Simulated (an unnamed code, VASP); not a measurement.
**Two plane-wave programs on RbGe2**

INCAR

```
SYSTEM = RbGe2
  ALGO = Normal
  EDIFF = 1E-6
  EDIFFG = -0.04
  ENCUT = 600
  GGA = PE
  IBRION = 2
  ISIF = 3
  ISMEAR = 0
  LASPH = .True.
  LCHARG = .False.
  LREAL = .False.
  LWAVE = .False.
  NELM = 80
  NSW = 90
  PREC = Accurate
  SIGMA = 0.1
```

File KPOINTS:

```
k-points
0
Gamma
  3 3 3
  0 0 0
```

Contents of POSCAR:

```
RbGe2
1.0
    3.0749784900      1.7753396600      5.5825752300
   -3.0749784900      1.7753396600      5.5825752300
    0.0000000000     -3.5506793200      5.5825752300
Rb Ge
1 2
Direct
    0.5000000000      0.5000000000      0.5000000000
    0.7995351600      0.7995351600      0.7995351600
    0.2004648400      0.2004648400      0.2004648400
```

Input for the unnamed code:

```yaml
crystal:
  lattice:
    - [3.07497849, 1.77533966, 5.58257523]
    - [-3.07497849, 1.77533966, 5.58257523]
    - [0.0, -3.55067932, 5.58257523]
  atoms:
    - { symbol: Rb, position: [0.5, 0.5, 0.5] }
    - { symbol: Ge, position: [0.79953516, 0.79953516, 0.79953516] }
    - { symbol: Ge, position: [0.20046484, 0.20046484, 0.20046484] }
basis:
  ecutwfc: 420
kpoints:
  mp_grid: { grid: [3, 3, 3] }
hamiltonian:
  xc: pbe
scf:
  occupations: { method: gaussian, width: 0.1 }
  lower_state_search: "off"
output:
  forces: true
  stress: true
  eigenvalues: true
relax:
  adjacent_minimum: "off"
  f_tol: 0.04
  max_steps: 70
  cell: { stress_tol: 0.4 }
```

Alike in both runs: task relaxation of cell and atoms; functional PBE; k mesh 3 × 3 × 3; occupations gaussian, width 0.1 eV; no spin polarisation.

|  | VASP | unnamed code |
| --- | --- | --- |
| version | VASP 6.6.1 | unnamed code |
| potentials or method | VASP PAW PBE potentials, release 64 (Rb_sv, Ge_d) | scalar-relativistic, plane waves, PAW |
| plane-wave cutoff (eV) | 600 | 420 |
| valence electrons in the cell | 37 | 37 |

The unnamed code gave:

- gap on the k mesh at the Fermi level, each at its own relaxed structure (eV): none
- relaxed volume (Å³/atom): 30.45
- relaxed cell length with the largest relative difference (Å): 4.606
- energy change over the relaxation (meV/atom): -780

Task: Which values does VASP return?

Result: gap on the k mesh at the Fermi level, each at its own relaxed structure (eV): none; relaxed volume (Å³/atom): 30.40; relaxed cell length with the largest relative difference (Å): 4.602; energy change over the relaxation (meV/atom): -779.

A gap of «none» marks a metal or a gap that the smearing closes.

Caveats: the k mesh is coarse (spacing up to 0.41 Å⁻¹), so the values aren't converged; the volume moved by over 15 % (VASP).

Time and hardware:

|  | unnamed code | VASP |
| --- | --- | --- |
| wall time | 35 s | not given |
| run on | 1 thread | 1 core |
| processor | Arm Neoverse V1 | Intel Xeon 6975P-C (Granite Rapids) |
| launch command | `dft run input.yaml --threads 1 --pin off --max-ram 2048MiB --backend cpu --events-out ev --progress --plain --runs-dir out` | `mpirun -np 1 vasp_std > vasp.out` |

Each run was timed once on a host shared with other jobs, which can slow it. The unnamed code's time covers its whole relaxation, of 16 steps. The unnamed code was a development build. These times show the scale of the cost.
